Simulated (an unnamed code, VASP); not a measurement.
**MgCd2Se3 (MgSe (2) / CdSe (4)) in two plane-wave programs**

Wanted: the spread between two codes on one cell, functional and k mesh. The structure shown is the end of the unnamed-code relaxation below.

Method: plane waves, with VASP 6.6.1 beside it; single point at r2SCAN, in the unnamed code.

## (1) Starting point

The cell holds 6 atoms: 1 Mg, 3 Se and 2 Cd. Cell: a = 4.384 Å, b = 4.384 Å, c = 9.344 Å, α = 76.4°, β = 76.4°, γ = 90.0°. It derives from  (MgSe/CdSe). The structure's axis is c.

## (2) the unnamed code: relaxation, r2SCAN

The unnamed code runs on its default PAW (the set named soft_2) files.

This run makes the geometry at which the two programs are then compared.

Input file input.yaml:

```yaml
crystal:
  lattice:
    - [4.384, 0.0, 0.0]
    - [0.0, 4.384, 0.0]
    - [2.192, 2.192, 8.8150117647]
  atoms:
    - { symbol: Mg, position: [0.0, 0.0, 0.0] }
    - { symbol: Se, position: [0.4210722376, -0.0789277624, 0.1578555248] }
    - { symbol: Cd, position: [0.3372713463, 0.3372713463, 0.3254573073] }
    - { symbol: Se, position: [-0.2482468322, 0.2517531678, 0.4964936644] }
    - { symbol: Cd, position: [-0.3337650108, -0.3337650108, 0.6675300216] }
    - { symbol: Se, position: [0.0807168106, -0.4192831894, 0.8385663787] }
kpoints:
  mp_grid: { grid: [6, 6, 4] }
scf:
  occupations: { method: fixed }
  max_iter: 120
hamiltonian:
  xc: r2scan
output:
  eigenvalues: false
  forces: true
relax:
  f_tol: 0.02
  max_steps: 40
```

Command:

```sh
$ dft run input.yaml --threads 4 --pin off --max-ram 10240MiB --backend cpu --events-out ev --progress --plain --runs-dir out
```

Numbers of over 12 decimals in the logs are rounded to 6 here.

The program printed:

```text
Warning: crystal.symmetry: narrowed to the stabiliser of the k-point mesh — unitary ops 4 → 1; excluded 3 operations that carry a point of the 6×6×4 mesh (shift [0, 0, 0]) off the mesh (the run samples exactly the mesh kpoints.mp_grid names, as under crystal.symmetry.detect: false, and its converged state has the mesh's symmetry, not the crystal's; ε∞, the Born charges and the force constants of a linear response (`dielectric:` by the response, `phonons.method: dfpt`) are averaged over those of the crystal's operations that the state keeps within a tolerance, where `mesh_tensors`, `unaveraged_element` or `gamma_mean_max_change_ev_ang2` stands beside them; [rest of the remark cut]
settings of this run that can trade accuracy for cost: output.eigenvalues: false. Do not mix this run's numbers with those of runs without the same settings; the input reference describes each key
Engine: dft, aarch64-unknown-linux-gnu
Pseudopotentials: kind: paw
Pseudopotential: Mg, paw, valence charge 10, recommended cutoff 500 eV (meta_gga), Mg.paw
Pseudopotential: Se, paw, valence charge 16, recommended cutoff 500 eV (meta_gga), Se.paw
Pseudopotential: Cd, paw, valence charge 20, recommended cutoff 500 eV (meta_gga), Cd.paw
Functional definition: r2SCAN
  parameter k0 = 0.174
  parameter k1 = 0.065
  parameter a1 = 4.9479
  exchange = r2scan_x(k0 = k0, k1 = k1, a1 = a1)
  correlation = r2scan_c
Crystal: 6 atoms, lattice volume = 169.420 Å³
Basis set: ecut = 500 eV, 4249 PW (Γ), exchange–correlation on 128×128×288 points (64 copies of the dense FFT grid, shifted against one another)
Bands: 59, of which v1, the nominal top of the filled ones, is band 49 counted from 1 (48 counted from 0)
Symmetry: 1 space group operations
k-points: 76 of 144 (time reversal used)
Non-local potential: Mg, projectors of the file, l = 0: 3, l = 1: 2, l = 2: 1
Non-local potential: Se, projectors of the file, l = 0: 2, l = 1: 2, l = 2: 3, l = 3: 1
Non-local potential: Cd, projectors of the file, l = 0: 3, l = 1: 2, l = 2: 2, l = 3: 1
PAW form: soft (Blöchl's): semilocal exchange-correlation on the pseudo side does not see the compensation charge
PAW frozen core: Mg, regenerated for the run's functional (the file was generated under x = pbe(κ = 0.804, μ = 0.219515), c = pbe(β = 0.066725))
PAW frozen core: Se, regenerated for the run's functional (the file was generated under x = pbe(κ = 0.804, μ = 0.219515), c = pbe(β = 0.066725))
PAW frozen core: Cd, regenerated for the run's functional (the file was generated under x = pbe(κ = 0.804, μ = 0.219515), c = pbe(β = 0.066725))
PAW one-centre angular grid: Mg, 302 points (default); XC on 224 Gauss nodes
PAW one-centre angular grid: Se, 590 points (default); XC on 160 Gauss nodes
PAW one-centre angular grid: Cd, 590 points (default); XC on 160 Gauss nodes
Initial density: superposition of atomic densities (neutral atoms: chi_scale 0, normalization atom), corrected by the library's trained network
Initial wavefunctions: pseudopotential atomic-orbital guess
Functional: x = r2scan, c = r2scan; τ floored in thin density (d = 2e-4 eV/Å³)
SCF iter   1: F=—  HF=-34903.066836 eV  |F-HF|=—  |Δ(HF+E_count)|=         —  Δρ=5.27e-3  dr2=3.04e-2  dr2_τ=3.65e-2  ethr=1.77e-3  ⟨swp⟩=5.0  Hψ=13070  notcnv=0  defer=599
preconditioner: auto → Resta (q_TF=auto, 2.490 Å⁻¹)  ε∞=3.5  [insulator: Δε(μ)=1.600 eV  Ē_g=12.072 eV  n_scr=50 (ndim 8)  ℏωp=18.9 eV  f_vac=0.189  ε∞_Penn≈3.5]
SCF iter   2: F=—  HF=-34903.102947 eV  |F-HF|=—  |Δ(HF+E_count)|=   3.61e-2  Δρ=2.77e-3  dr2=8.54e-3  dr2_τ=1.04e-3  ethr=3.10e-5  ⟨swp⟩=3.0  Hψ=8955  notcnv=0  defer=608
SCF iter   3: F=—  HF=-34903.105088 eV  |F-HF|=—  |Δ(HF+E_count)|=   2.14e-3  Δρ=8.80e-4  dr2=1.28e-3  dr2_τ=7.14e-5  ethr=8.72e-6  ⟨swp⟩=2.0  Hψ=6160  notcnv=0  defer=532
automatic band count: iteration 3 solves 58 bands in place of 59: the levels show a gap, and the empty bands left out lie too high to hold charge; the band table lists the bands solved (type scf.n_extra_bands for more)
SCF iter   4: F=—  HF=-34903.105389 eV  |F-HF|=—  |Δ(HF+E_count)|=   3.01e-4  Δρ=1.96e-4  dr2=7.41e-5  dr2_τ=3.40e-6  ethr=1.31e-6  ⟨swp⟩=2.0  Hψ=6611  notcnv=0  defer=532
SCF iter   5: F=—  HF=-34903.105404 eV  |F-HF|=—  |Δ(HF+E_count)|=   1.48e-5  Δρ=7.13e-5  dr2=1.29e-5  dr2_τ=2.02e-7  ethr=7.56e-8  ⟨swp⟩=2.0  Hψ=7193  notcnv=0  defer=532
SCF iter   6: F=-34903.105408 eV  HF=-34903.105408 eV  |F-HF|=2.05e-7  |Δ(HF+E_count)|=   4.64e-6  Δρ=2.47e-5  dr2=8.57e-7  dr2_τ=4.31e-8  ethr=1.02e-8  ⟨swp⟩=4.0  Hψ=13747  notcnv=0
SCF 1 converged in 6 iterations: F = -34903.105408 eV  dr2 = 8.57e-7
  greatest PAW one-centre occupation: 1.001 electrons in one spin orbital (limit 2), on the Cd atom at site 4 (counted from 0), in its partial waves of l = 1
relax step   1: F+E_penalty+E_count = -34903.10540827 eV  Δ(F+E_penalty+E_count) = +0.000e0 eV  max|allowed force component| = 2.005e-1 eV/Å  Δτ_max = 0.0000 Å  (6 SCF iters, dr2 threshold 1.00e-5 eV, accepted)
[...]
relax step   2: F+E_penalty+E_count = -34903.10997248 eV  Δ(F+E_penalty+E_count) = -4.564e-3 eV  max|allowed force component| = 1.241e-1 eV/Å  Δτ_max = 0.0521 Å  (6 SCF iters, dr2 threshold 2.51e-6 eV, accepted)
[...]
relax step   3: F+E_penalty+E_count = -34903.11233692 eV  Δ(F+E_penalty+E_count) = -2.364e-3 eV  max|allowed force component| = 4.581e-3 eV/Å  Δτ_max = 0.0200 Å  (5 SCF iters, dr2 threshold 9.62e-7 eV, accepted)
[...]
relax step   4: F+E_penalty+E_count = -34903.11233713 eV  Δ(F+E_penalty+E_count) = -2.070e-7 eV  max|allowed force component| = 4.344e-3 eV/Å  Δτ_max = 0.0000 Å  (3 SCF iters, accepted)
iter 1 solved again at ethr=5.67e-11 eV; its pass at ethr=3.10e-3 eV (dr2=5.55e-8 eV) is discarded
SCF iter   1: F=—  HF=-34903.112337 eV  |F-HF|=—  |Δ(HF+E_count)|=         —  Δρ=4.31e-6  dr2=5.55e-8  dr2_τ=1.15e-9  ethr=5.67e-11  ⟨swp⟩=1.0  Hψ=12237  notcnv=0  defer=342
preconditioner: auto → Resta (q_TF=auto, 2.490 Å⁻¹)  ε∞=3.5  [insulator: Δε(μ)=1.611 eV  Ē_g=12.026 eV  n_scr=50 (ndim 8)  ℏωp=18.9 eV  f_vac=0.188  ε∞_Penn≈3.5]
SCF iter   2: F=-34903.112337 eV  HF=-34903.112337 eV  |F-HF|=1.28e-8  |Δ(HF+E_count)|=   1.61e-8  Δρ=3.01e-6  dr2=2.77e-8  dr2_τ=2.91e-10  ethr=5.66e-11  ⟨swp⟩=3.0  Hψ=11172  notcnv=0
SCF 5 converged in 2 iterations: F = -34903.112337 eV  dr2 = 2.77e-8
SCF converged after 2 iterations
Free energy (F): -34903.112337 eV
Harris-Foulkes:  -34903.112337 eV  (|F-HF|=1.28e-8)
Internal energy: -34903.112337 eV  (E = F + TS)
E sigma→0 (E₀):  -34903.112337 eV
Fermi energy:    5.841515 eV
--- Per-component energies (eV) ---
  E_band       = -2697.839661
  E_kinetic    = 1443.103566
  E_local      = -17579.963631  (includes V_loc(G=0)·N_el)
  E_nonlocal   = -1621.769138
  E_hartree    = 8201.259072
  E_xc         = -659.174486
  E_vxc        = -848.974361  (∫ρ·V_xc dr)
  E_paw        = -14283.948409  (= ΣΔE_a)
  E_vpaw       = -545.590936  (= ΣTr[D̂ρ^β])
  E_aug_tail   = -0.000623  (compensation charges beyond the density's cutoff)
  E_vtau       = 52.835960  (kinetic-family band-sum trace: ∫τ·v_τ [+ j·A + Jᵃ·Aᵃ] dr)
  E_ewald      = -10396.168629
  E_core_change = -6.450060  (= ΣΔE_core)
  E_smearing   = -0.000000  (= −TS)
  E_closure    = 0.000000  (closes the sum)
  Σ components = -34903.112337   (vs F -34903.112337, Δ=0.00e0)
--- Forces (eV/Å), atoms counted from 1 ---
  atom   1  Mg    -0.00000300    -0.00000420    -0.00014105
  atom   2  Se     0.00000137    -0.00000023    -0.00166950
  atom   3  Cd     0.00000008    -0.00000087     0.00275745
  atom   4  Se    -0.00000120    -0.00000141     0.00432596
  atom   5  Cd     0.00000049     0.00000030    -0.00217650
  atom   6  Se    -0.00000086    -0.00000085    -0.00311694
  max |Σ_I F_I| component: 2.06e-5 eV/Å
--- Relaxed structure (4 steps of the walk, 4 accepted, 0 SCFs on fresh bases) ---
  F+E_penalty+E_count = -34903.11233713 eV   max|allowed force component| = 4.344e-3 eV/Å
  atoms:
    - { symbol: Mg, position: [0.00115672, 0.00115657, -0.00231367] }
    - { symbol: Se, position: [0.422896, -0.077104, 0.154208] }
    - { symbol: Cd, position: [0.336899, 0.336899, 0.326202] }
    - { symbol: Se, position: [-0.248787, 0.251213, 0.497574] }
    - { symbol: Cd, position: [-0.334527, -0.334527, 0.669055] }
    - { symbol: Se, position: [0.079411, -0.420589, 0.841178] }
settings of this run that can trade accuracy for cost: output.eigenvalues: false. Do not mix this run's numbers with those of runs without the same settings; the input reference describes each key
```

Elapsed: 70 s, on 4 threads of Arm Neoverse V2, shared host; peak memory 1.2 GiB.

## (3) VASP: single point, r2SCAN

The same cell, functional and mesh now go to VASP, with its own data sets and cutoff.

Lines of VASP's logs that name or quote its potential files are left out.

Input file INCAR:

```
SYSTEM = MgCd2Se3
PREC = Accurate
ENCUT = 400
EDIFF = 1E-06
NELM = 100
ISMEAR = 0
SIGMA = 0.01
LREAL = .FALSE.
ALGO = Normal
METAGGA = R2SCAN
LASPH = .TRUE.
NBANDS = 28
LORBIT = 11
LWAVE = .FALSE.
LCHARG = .FALSE.
KPAR = 4
ISIF = 2
```

Input file POSCAR:

```
MgCd2Se3
1.0
    4.3840000000      0.0000000000      0.0000000000
    0.0000000000      4.3840000000      0.0000000000
    2.1920000000      2.1920000000      8.8150117647
Mg Se Cd
1 3 2
Direct
    0.0011567188      0.0011565742      0.9976863286
    0.4228960194      0.9228960224      0.1542078177
    0.7512129691      0.2512134964      0.4975737019
    0.0794114101      0.5794108765      0.8411776939
    0.3368988298      0.3368989440      0.3262020198
    0.6654726043      0.6654726380      0.6690553349
```

Input file KPOINTS:

```
Automatic mesh
0
Gamma
6 6 4
0 0 0
```

PAW data sets: Mg, Se and Cd (PBE family, release 64).

Command:

```sh
$ mpirun -np 4 vasp_std
```

The program printed:

```text
[banner, memory and clock lines left out]
running    4 mpi-ranks, on    1 nodes
 distrk:  each k-point on    1 cores,    4 groups
 distr:  one band on    1 cores,    1 groups

 POSCAR found type information on POSCAR MgSeCd
 POSCAR found :  3 types and       6 ions
|                                                                             |
|               ----> ADVICE to this user running VASP <----                  |
|                                                                             |
|     You enforced a specific xc type in the INCAR file but a different       |
|     [... a line on the potential file left out ...]
|     I HOPE YOU KNOW WHAT YOU ARE DOING!                                     |
|                                                                             |

 LDA part: xc-table for (None), standard interpolation
|                                                                             |
|           W    W    AA    RRRRR   N    N  II  N    N   GGGG   !!!           |
|           W    W   A  A   R    R  NN   N  II  NN   N  G    G  !!!           |
|           W    W  A    A  R    R  N N  N  II  N N  N  G       !!!           |
|           W WW W  AAAAAA  RRRRR   N  N N  II  N  N N  G  GGG   !            |
|           WW  WW  A    A  R   R   N   NN  II  N   NN  G    G                |
|           W    W  A    A  R    R  N    N  II  N    N   GGGG   !!!           |
|                                                                             |
|     Your reciprocal lattice and k-lattice belong to different lattice       |
|     classes:                                                                |
|                                                                             |
|        The reciprocal lattice is body-centered tetragonal,                  |
|        whereas your k-lattice is base-centered monoclinic.                  |
|                                                                             |
|     Results are often still useful ...                                      |
|                                                                             |

 POSCAR, INCAR and KPOINTS ok, starting setup
 FFT: planning ... GRIDC
 FFT: planning ... GRID_SOFT
 FFT: planning ... GRID
 WAVECAR not read
 entering main loop
       N       E                     dE             d eps       ncg     rms          rms(c)
DAV:   1     0.165469760216E+03    0.16547E+03   -0.17660E+04  3464   0.113E+03
DAV:   2    -0.889408862573E+02   -0.25441E+03   -0.24825E+03  4140   0.288E+02
DAV:   3    -0.104348259244E+03   -0.15407E+02   -0.15351E+02  4032   0.714E+01
DAV:   4    -0.104498335038E+03   -0.15008E+00   -0.14998E+00  3992   0.704E+00
DAV:   5    -0.104499778285E+03   -0.14432E-02   -0.14431E-02  4068   0.636E-01    0.840E+00
DAV:   6    -0.932128350607E+02    0.11287E+02   -0.83507E+00  3528   0.304E+01    0.107E+01
DAV:   7    -0.931729467339E+02    0.39888E-01   -0.61757E-01  3820   0.601E+00    0.794E+00
DAV:   8    -0.931848854445E+02   -0.11939E-01   -0.39961E-01  3644   0.497E+00    0.170E+00
DAV:   9    -0.931952556852E+02   -0.10370E-01   -0.51989E-02  4216   0.128E+00    0.298E-01
DAV:  10    -0.931952164882E+02    0.39197E-04   -0.65934E-03  3608   0.644E-01    0.163E-01
DAV:  11    -0.931954899707E+02   -0.27348E-03   -0.69892E-04  3668   0.179E-01    0.679E-02
DAV:  12    -0.931955451104E+02   -0.55140E-04   -0.10236E-04  3660   0.689E-02    0.185E-02
DAV:  13    -0.931955448809E+02    0.22954E-06   -0.18416E-05  3900   0.241E-02    0.613E-03
DAV:  14    -0.931955451938E+02   -0.31293E-06   -0.12415E-06  2612   0.698E-03
   1 F= -.93195545E+02 E0= -.93195545E+02  d E =-.655235E-27
```

From OUTCAR (step 3):

```text
ion  position               nearest neighbor table
   1  0.001  0.001  0.998-   4 2.59   4 2.59   2 2.59   2 2.59
   2  0.423  0.923  0.154-   1 2.59   1 2.59   5 2.67   5 2.67
   3  0.751  0.251  0.498-   5 2.66   5 2.66   6 2.66   6 2.66
   4  0.079  0.579  0.841-   1 2.59   1 2.59   6 2.67   6 2.67
   5  0.337  0.337  0.326-   3 2.66   3 2.66   2 2.67   2 2.67
   6  0.665  0.665  0.669-   3 2.66   3 2.66   4 2.67   4 2.67

  LATTYP: Found a body centered tetragonal cell.
 ALAT       =     4.3840000000
 C/A-ratio  =     4.0214469729

 Subroutine GETGRP returns: Found  4 space group operations
 (whereof  4 operations were pure point group operations)

The static configuration has the point symmetry C_2v.

 Found     61 irreducible k-points:

   k-points           NKPTS =     61   k-points in BZ     NKDIM =     61   number of bands    NBANDS=     28

   dimension x,y,z NGX =    30 NGY =   30 NGZ =   64
   dimension x,y,z NGXF=    60 NGYF=   60 NGZF=  128

   ENCUT  =  400.0 eV  29.40 Ry    5.42 a.u.   7.15  7.15 15.24*2*pi/ulx,y,z

   NELECT =      44.0000    total number of electrons

 k-points in reciprocal lattice and weights: Automatic mesh
   0.00000000  0.00000000  0.00000000       0.007
   0.16666667  0.00000000 -0.00000000       0.014
   0.33333333  0.00000000  0.00000000       0.014
   0.50000000  0.00000000 -0.00000000       0.014
   0.00000000  0.16666667 -0.00000000       0.014
   0.16666667  0.16666667 -0.00000000       0.014
   0.33333333  0.16666667 -0.00000000       0.028
   0.50000000  0.16666667 -0.00000000       0.028
  -0.33333333  0.16666667 -0.00000000       0.014
[...]
-0.33333333  0.33333333  0.50000000       0.014
  -0.16666667  0.33333333  0.50000000       0.014

 average (electrostatic) potential at core
       1 -43.5600       2 -60.6517       3 -60.8527       4 -60.6516       5 -45.5469
       6 -45.5471

 E-fermi :   0.4870

 k-point     1 :       0.0000    0.0000    0.0000
  band No.  band energies     occupation
    ...
     18      -0.8613      2.00000
     19      -0.8599      2.00000
     20       0.3518      2.00000
     21       0.3519      2.00000
     22       0.4145      2.00000
     23       2.0156      0.00000
     24       4.5146      0.00000
     25       4.5614      0.00000
     26       4.7512      0.00000
     27       5.1533      0.00000
    ...

 k-point     2 :       0.1667    0.0000   -0.0000
  band No.  band energies     occupation
    ...
     18      -0.9343      2.00000
     19      -0.7281      2.00000
     20      -0.5905      2.00000
     21       0.1802      2.00000
     22       0.2692      2.00000
     23       2.9573      0.00000
     24       4.5852      0.00000
     25       4.8620      0.00000
     26       5.4450      0.00000
     27       5.7816      0.00000
    ...

 k-point     3 :       0.3333    0.0000    0.0000
  band No.  band energies     occupation
    ...
     18      -0.8772      2.00000
     19      -0.4579      2.00000
     20      -0.4498      2.00000
     21      -0.3504      2.00000
     22       0.0397      2.00000
     23       3.8461      0.00000
     24       4.2633      0.00000
     25       5.0813      0.00000
     26       6.4465      0.00000
     27       6.8513      0.00000
    ...

  Total       -1.0515872     -1.0505692     -0.2132249      0.0000000      0.0000000      0.0000000
  in kB       -9.9447046     -9.9350772     -2.0164360      0.0000000      0.0000000      0.0000000
  external PRESSURE =      -7.2987393 kB  Pullay stress =       0.0000000 kB

  energy-cutoff  :      400.00
  volume of cell :      169.42
      direct lattice vectors                 reciprocal lattice vectors
     4.384000000  0.000000000  0.000000000     0.228102190  0.000000000 -0.056721422
     0.000000000  4.384000000  0.000000000     0.000000000  0.228102190 -0.056721422
     2.192000000  2.192000000  8.815011765     0.000000000  0.000000000  0.113442843

 POSITION                                       TOTAL-FORCE (eV/Angst)
 -----------------------------------------------------------------------------------
      2.19200      2.19200      8.79462         0.000000      0.000000     -0.000248
      2.19200      4.38400      1.35934         0.000000      0.000000     -0.047845
      4.38400      2.19200      4.38612         0.000000     -0.000000      0.004577
      2.19200      4.38400      7.41499        -0.000000     -0.000000      0.043409
      2.19200      2.19200      2.87547         0.000000      0.000000      0.002439
      4.38400      4.38400      5.89773         0.000000      0.000000     -0.002333
 -----------------------------------------------------------------------------------
    total drift:                               -0.000312     -0.000116     -0.000675

  FREE ENERGIE OF THE ION-ELECTRON SYSTEM (eV)
  ---------------------------------------------------
  free  energy   TOTEN  =       -93.1955451938 eV

  energy  without entropy=      -93.1955451938  energy(sigma->0) =      -93.19554519

 total charge
# of ion       s       p       d       tot
------------------------------------------
    1        0.153   0.129   0.029   0.311
    2        1.430   2.495   0.014   3.939
    3        1.438   2.439   0.020   3.897
    4        1.430   2.495   0.014   3.939
    5        0.415   0.290   9.569  10.274
    6        0.415   0.290   9.569  10.273
--------------------------------------------------
tot          5.280   8.139  19.214  32.633

[... 3 further parts left out ...]
```

The run ends at a pressure of -0.73 GPa, with forces up to 0.048 eV/Å.

## (4) Comparison

Known differences besides the potentials themselves: VASP keeps PBE cores, the unnamed code makes them for the functional; fixed occupations in the unnamed code, narrow Gaussian smearing in VASP; the data sets hold 98 valence electrons in the unnamed code (default PAW (the set named soft_2) files) and 44 in VASP; the cutoff is 500 eV in the unnamed code and 400 eV in VASP. Total energies have different zeros and are not compared.

The two programs side by side:

```tsv
quantity	unnamed code	VASP	difference
gap on the k mesh (eV)	1.611	1.601	+0.010
```

At this near-relaxed geometry the largest component of a force difference is 47 meV/Å. A gap on the mesh is an upper bound, since the band edges may lie between its points.

## (5) Further runs

Further runs change the set-up of one program: the unnamed code's method, potentials or start, or VASP's data sets, cutoff or form of LDA. The table gives the unnamed code less VASP for each quantity, since a change that brings one quantity closer may part another.

```tsv
run	r.m.s. force difference (meV/Å)	gap on the k mesh (eV)
as above	15	0.010
VASP with the data sets Mg_sv_GW, Se_GW and Cd_sv_GW and a cutoff of 690 eV	2.4	0.0067
```

## (6) Results

| Quantity | Value |
| --- | --- |
| r.m.s. force difference (single point, r2SCAN) | 15 meV/Å |

**Reading.** The r.m.s. force difference is 15 meV/Å (single point, r2SCAN), beyond the 12 meV/Å picked in this series as the mark of a large difference. Single point, r2SCAN, VASP with the data sets Mg_sv_GW, Se_GW and Cd_sv_GW and a cutoff of 690 eV: r.m.s. force difference goes from 15 to 2.4 meV/Å; the difference in gap on the k mesh goes from 0.010 to 0.0067 eV. How closely two codes agree says nothing of how well the functional describes the real material.

[Lines on the potential files, build, host, timing and source positions are cut from VASP's logs without a mark.]

[Logs are printed without paths, hosts, clocks, repeated set-up lines and the standing remarks that a program may print on its own settings, such as how far it seeks lower states.]

[Hosts, paths, dates, database ids (printed as entryN), source tags and the programs' standing remarks are cut or masked in the printed files.]
